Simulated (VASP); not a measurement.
TlBi (distorted zincblende), PBE single-point calculation: VASP's output and the unnamed code's

POSCAR

```
Tl Bi
 1.0000000000000000
    -0.0058000000000000    3.2734000000000001    3.4645999999999999
     3.5044000000000000   -0.0046000000000000    3.4634000000000000
     3.5320999999999998    3.2999000000000001   -0.0323000000000000
 Tl  Bi
   1   1
Cartesian
  3.5377065399999998  0.0543860200000000  3.4605280999999999
  1.7621915899999998  1.6850847700000000  1.7661573500000001
```

VASP ran with the recommended PBE PAW datasets (28 valence electrons in the cell).

From OUTCAR

```
k-points           NKPTS =    112   k-points in BZ     NKDIM =    112   number of bands    NBANDS=     21

   NELECT =      28.0000    total number of electrons

   dimension x,y,z NGX =    36 NGY =   40 NGZ =   36
   dimension x,y,z NGXF=    72 NGYF=   80 NGZF=   72

  energy-cutoff  :      520.00
  volume of cell :       80.60
      direct lattice vectors                 reciprocal lattice vectors
    -0.005800000  3.273400000  3.464600000    -0.141791953  0.153175558  0.143673941
     3.504400000 -0.004600000  3.463400000     0.143154688 -0.151821487  0.143682605
     3.532100000  3.299900000 -0.032300000     0.140852841  0.150882375 -0.142319870

 k-points in reciprocal lattice and weights: KPOINTS created by Atomic Simulation Env
   0.00000000  0.00000000  0.00000000       0.005
   0.16666667  0.00000000 -0.00000000       0.009
   0.33333333  0.00000000 -0.00000000       0.009
   0.50000000  0.00000000 -0.00000000       0.005
   0.00000000  0.16666667 -0.00000000       0.009
   0.16666667  0.16666667 -0.00000000       0.009
   0.33333333  0.16666667 -0.00000000       0.009
   0.50000000  0.16666667 -0.00000000       0.009
   ...

 E-fermi :   4.0173

 k-point     1 :       0.0000    0.0000    0.0000
  band No.  band energies     occupation
      1     -18.4162      2.00000
      2     -18.4129      2.00000
      3     -18.4045      2.00000
      4     -18.3920      2.00000
      5     -18.3834      2.00000
      6      -7.5812      2.00000
      7      -7.4132      2.00000
      8      -7.4074      2.00000
      9      -7.3520      2.00000
     10      -7.2808      2.00000
     11      -7.2604      2.00000
     12       0.8825      2.00000
     13       4.2346      0.00004
     14       4.3156      0.00000
     15       4.5589      0.00000
     16       7.0131      0.00000
     17       7.2983      0.00000
     18       7.3487      0.00000
     19       8.7636      0.00000
     20      12.1623      0.00000
     21      12.3295      0.00000

 k-point     2 :       0.1667    0.0000   -0.0000
  band No.  band energies     occupation
      1     -18.4160      2.00000
      2     -18.4129      2.00000
      3     -18.4043      2.00000
      4     -18.3919      2.00000
      5     -18.3829      2.00000
      6      -7.7296      2.00000
      7      -7.4009      2.00000
      8      -7.3796      2.00000
      9      -7.2837      2.00000
     10      -7.2818      2.00000
     11      -7.0146      2.00000
     12       0.0346      2.00000
     13       3.8967      1.99521
     14       4.2039      0.00018
     15       4.2499      0.00002
     16       7.2956      0.00000
     17       7.6330      0.00000
     18       7.7764      0.00000
     19      10.1300      0.00000
     20      11.4925      0.00000
     21      11.7162      0.00000

 k-point     3 :       0.3333    0.0000   -0.0000
  band No.  band energies     occupation
      1     -18.4161      2.00000
      2     -18.4125      2.00000
      3     -18.4036      2.00000
      4     -18.3915      2.00000
      5     -18.3819      2.00000
      6      -7.8445      2.00000
      7      -7.3819      2.00000
      8      -7.3628      2.00000
      9      -7.2826      2.00000
     10      -7.2811      2.00000
     11      -6.4254      2.00000
     12      -1.4083      2.00000
     13       3.3633      2.00000
     14       3.7833      1.99998
     15       3.7997      1.99996
     16       7.9359      0.00000
     17       8.1706      0.00000
     18       9.2737      0.00000
     19      10.2707      0.00000
     20      11.9527      0.00000
     21      12.0238      0.00000

 k-point     4 :       0.5000    0.0000   -0.0000
  band No.  band energies     occupation
      1     -18.4164      2.00000
      2     -18.4121      2.00000
      3     -18.4033      2.00000
      4     -18.3914      2.00000
      5     -18.3814      2.00000
      6      -7.8827      2.00000
      7      -7.3741      2.00000
      8      -7.3562      2.00000
      9      -7.2817      2.00000
     10      -7.2788      2.00000
     11      -6.0570      2.00000
     12      -2.1304      2.00000
     13       3.1476      2.00000
     14       3.5879      2.00000
     15       3.6272      2.00000
     16       8.0809      0.00000
     17       8.2104      0.00000
     18      10.0208      0.00000
     19      11.1922      0.00000
     20      12.4803      0.00000
     21      13.0761      0.00000

 ...

  Total        0.9972454      1.1566721      0.9495452     -0.3996418      0.3244627      0.2386702
  in kB       19.8228651     22.9918879     18.8746976     -7.9439274      6.4495461      4.7441952
  external PRESSURE =      20.5631502 kB  Pullay stress =       0.0000000 kB

 POSITION                                       TOTAL-FORCE (eV/Angst)
 -----------------------------------------------------------------------------------
      3.53771      0.05439      3.46053        -0.168880     -0.109619      0.221361
      1.76219      1.68508      1.76616         0.168880      0.109619     -0.221361
 -----------------------------------------------------------------------------------
    total drift:                                0.000096     -0.000193     -0.000296

  FREE ENERGIE OF THE ION-ELECTRON SYSTEM (eV)
  ---------------------------------------------------
  free  energy   TOTEN  =        -5.6771175233 eV

  energy  without entropy=       -5.6761514350  energy(sigma->0) =       -5.67663448
```

The two codes use different PAW datasets and cutoffs. VASP's cell holds 28 valence electrons and the unnamed code's 28. The unnamed code's stress includes a Pulay correction; VASP's doesn't.

Problem. What does the unnamed code give for the same cell and level of theory?

Solution. gap between bands v and c on the k mesh -0.71 eV (bands overlap: a metal); least direct gap on the k mesh 0.01 eV; pressure 2.1 GPa; largest force 0.30 eV/Å.

The unnamed code printed

```
SCF 1 converged in 8 iterations: F = -23840.268092 eV  dr2 = 1.45e-8
  greatest PAW one-centre occupation: 0.987 electrons in one spin orbital (limit 2), on the Bi atom at site 1 (counted from 0), in its partial waves of l = 2
SCF converged after 8 iterations
Free energy (F): -23840.268092 eV
Harris-Foulkes:  -23840.268092 eV  (|F-HF|=9.21e-9)
Internal energy: -23840.267139 eV  (E = F + TS)
E sigma→0 (E₀):  -23840.267616 eV
Entropy (-TS):   -0.000953 eV (-0.477 meV/atom)
Fermi energy:    6.851319 eV
--- Per-component energies (eV) ---
  E_band       = -184.367589
  E_kinetic    = 638.057499
  E_local      = -2985.258150  (includes V_loc(G=0)·N_el)
  E_nonlocal   = 876.023460
  E_hartree    = 1067.045834
  E_xc         = -380.433575
  E_vxc        = -284.635102  (∫ρ·V_xc dr)
  E_paw        = -20829.959531  (= ΣΔE_a)
  E_vpaw       = -562.648141  (= ΣTr[D̂ρ^β])
  E_aug_tail   = -0.000406  (compensation charges beyond the density's cutoff)
  E_ewald      = -2225.742270
  E_smearing   = -0.000953  (= −TS)
  E_closure    = 0.000000  (closes the sum)
  Σ components = -23840.268092   (vs F -23840.268092, Δ=0.00e0)
--- Forces (eV/Å), atoms counted from 1 ---
  atom   1  Tl    -0.16915205    -0.10988241     0.22163669
  atom   2  Bi     0.16915524     0.10988381    -0.22164150
  max |Σ_I F_I| component: 4.80e-6 eV/Å
--- Stress (GPa, compression-positive) ---
        2.031288      -0.795868       0.474940
       -0.795868       2.351569       0.646064
        0.474940       0.646064       1.938085
  P = ⅓ Tr σ = 2.1070 GPa (21.070 kbar)
--- Band table (eV; the first three rows and the last of 112) ---
  k-point 0: bands = ["-15.5906", "-15.5877", "-15.5780", "-15.5650", "-15.5579", "-4.7387", "-4.5873", "-4.5816", "-4.5223", "-4.4550", "-4.4315", "3.7369", "7.0679", "7.1490", "7.3927", "9.8464", "10.1308", "10.1809"]
  k-point 1: bands = ["-15.5902", "-15.5874", "-15.5783", "-15.5648", "-15.5573", "-4.8801", "-4.5801", "-4.5766", "-4.4558", "-4.4543", "-4.1837", "2.9720", "6.7767", "6.9053", "7.0825", "10.1727", "10.5012", "10.6417"]
  k-point 2: bands = ["-15.5895", "-15.5868", "-15.5788", "-15.5643", "-15.5562", "-4.9940", "-4.5675", "-4.5640", "-4.4542", "-4.4512", "-3.6452", "1.6386", "6.3156", "6.4568", "6.6165", "10.8053", "10.9711", "12.1058"]
  k-point 111: bands = ["-15.5900", "-15.5879", "-15.5765", "-15.5644", "-15.5557", "-5.0455", "-4.5497", "-4.5399", "-4.4566", "-4.4493", "-3.2339", "0.7908", "6.0422", "6.2879", "6.4428", "10.7133", "11.2226", "12.8294"]
```
